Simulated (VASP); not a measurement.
Level of theory: LDA (Ceperley-Alder, Perdew-Zunger), VASP's LDA PAW potentials (set 64) (plane waves; VASP).

The input files of a VASP run:

KPOINTS:
```
Automatic mesh
0
Gamma
10 10 7
0 0 0
```

INCAR:
```
SYSTEM = FeS
PREC = Accurate
ENCUT = 400
EDIFF = 1E-7
NELM = 100
ALGO = Normal
LREAL = .FALSE.
LASPH = .TRUE.
ISMEAR = -5
LMAXMIX = 4
LWAVE = .FALSE.
LCHARG = .TRUE.
LORBIT = 11
NEDOS = 601
ISIF = 2
LEFG = .TRUE.
```

### POSCAR
```
FeS
1
    3.5156805060     0.0000000000     0.0000000000
    0.0000000000     3.5156805060     0.0000000000
    0.0000000000     0.0000000000     4.8537575707
Fe S
2 2
Direct
  0.5000000000   0.5000000000   0.0000000000
  0.0000000000   0.0000000000   0.0000000000
  0.5000000000   0.0000000000   0.2471572064
  0.0000000000   0.5000000000   0.7528427936
```

POTCAR, in this order: Fe S (LDA.64 set). Program: vasp_std.

The run wrote:

### OUTCAR
```
 ion  position               nearest neighbor table
   1  0.500  0.500  0.000-   3 2.13   4 2.13   3 2.13   4 2.13   2 2.49   2 2.49   2 2.49   2 2.49
  LATTYP: Found a simple tetragonal cell.
 ALAT       =     3.5156805060
 C/A-ratio  =     1.3806025782
 Subroutine PRICEL returns:
 Original cell was already a primitive cell.
 Subroutine GETGRP returns: Found 16 space group operations
The static configuration has the point symmetry D_2d.
 The point group associated with its full space group is D_4h.
The dynamic configuration has the point symmetry D_2d.
 Subroutine INISYM returns: Found 16 space group operations
 Subroutine IBZKPT returns following result:
 Found     84 irreducible k-points:

 Following reciprocal coordinates:
            Coordinates               Weight
  0.000000  0.000000  0.000000      1.000000
  0.100000  0.000000  0.000000      4.000000
  0.200000  0.000000  0.000000      4.000000
  0.300000  0.000000  0.000000      4.000000
  0.400000  0.000000  0.000000      4.000000
  0.500000  0.000000  0.000000      2.000000
  0.100000  0.100000  0.000000      4.000000
  0.200000  0.100000  0.000000      8.000000
...
```

### OSZICAR
```
       N       E                     dE             d eps       ncg     rms          rms(c)
DAV:   1     0.204785765694E+03    0.20479E+03   -0.10905E+04  3024   0.139E+03
DAV:   2    -0.971736590258E+01   -0.21450E+03   -0.20934E+03  3024   0.348E+02
DAV:   3    -0.320176014449E+02   -0.22300E+02   -0.21377E+02  4114   0.120E+02
DAV:   4    -0.331651753789E+02   -0.11476E+01   -0.11369E+01  3876   0.302E+01
DAV:   5    -0.332038680868E+02   -0.38693E-01   -0.38655E-01  4204   0.465E+00    0.243E+01
DAV:   6    -0.339249836062E+02   -0.72112E+00   -0.43569E+01  4498   0.110E+02    0.179E+01
DAV:   7    -0.308466017524E+02    0.30784E+01   -0.23459E+01  4462   0.920E+01    0.802E+00
DAV:   8    -0.306865384170E+02    0.16006E+00   -0.15751E+00  4374   0.144E+01    0.252E+00
DAV:   9    -0.306424655343E+02    0.44073E-01   -0.13092E-01  4542   0.527E+00    0.119E+00
DAV:  10    -0.306379486179E+02    0.45169E-02   -0.20522E-02  4468   0.112E+00    0.226E-01
DAV:  11    -0.306380201118E+02   -0.71494E-04   -0.60938E-04  3384   0.263E-01    0.724E-02
DAV:  12    -0.306380205266E+02   -0.41480E-06   -0.32185E-05  4022   0.540E-02    0.260E-02
DAV:  13    -0.306380249433E+02   -0.44166E-05   -0.32401E-06  4608   0.234E-02    0.953E-03
DAV:  14    -0.306380240909E+02    0.85234E-06   -0.14850E-06  4346   0.135E-02    0.323E-03
DAV:  15    -0.306380247848E+02   -0.69389E-06   -0.12905E-07  1534   0.582E-03    0.116E-03
DAV:  16    -0.306380246795E+02    0.10533E-06   -0.46607E-08  1518   0.309E-03    0.451E-04
DAV:  17    -0.306380247255E+02   -0.46043E-07   -0.14629E-08  1518   0.150E-03
   1 F= -.30638025E+02 E0= -.30638025E+02  d E =0.000000E+00
```

File OUTCAR:
```
------------------------ aborting loop because EDIFF is reached ----------------------------------------
  FORCE on cell =-STRESS in cart. coord.  units (eV):
  Direction    XX          YY          ZZ          XY          YZ          ZX
  --------------------------------------------------------------------------------------
  Total        0.0319887      0.0319887     -0.0984736      0.0000000      0.0000000      0.0000000
  in kB        0.8542986      0.8542986     -2.6298656      0.0000000      0.0000000      0.0000000
  external PRESSURE =      -0.3070894 kB  Pullay stress =       0.0000000 kB
  volume of cell :       59.99
      direct lattice vectors                 reciprocal lattice vectors
     3.515680506  0.000000000  0.000000000     0.284439954  0.000000000  0.000000000
     0.000000000  3.515680506  0.000000000     0.000000000  0.284439954  0.000000000
     0.000000000  0.000000000  4.853757571     0.000000000  0.000000000  0.206025947
  FREE ENERGIE OF THE ION-ELECTRON SYSTEM (eV)
  ---------------------------------------------------
  free  energy   TOTEN  =       -30.6380247255 eV

  energy  without entropy=      -30.6380247255  energy(sigma->0) =      -30.63802473

 total charge

# of ion       s       p       d       tot
------------------------------------------
    1        0.484   0.676   6.666   7.827
    2        0.484   0.676   6.666   7.827
    3        1.350   2.344   0.000   3.694
    4        1.350   2.344   0.000   3.694
--------------------------------------------------
tot          3.669   6.041  13.332  23.042
```
(Selected blocks of OUTCAR.)

For a metal the tetrahedron method with Blöchl corrections gives inexact stress and forces.

The structure comes from a computed database's FeS entry (P4/nmm); how it stands against other phases isn't given here. It was relaxed first, which changed the volume by -12 %. The run is not spin-polarised, so no magnetic state was tried.
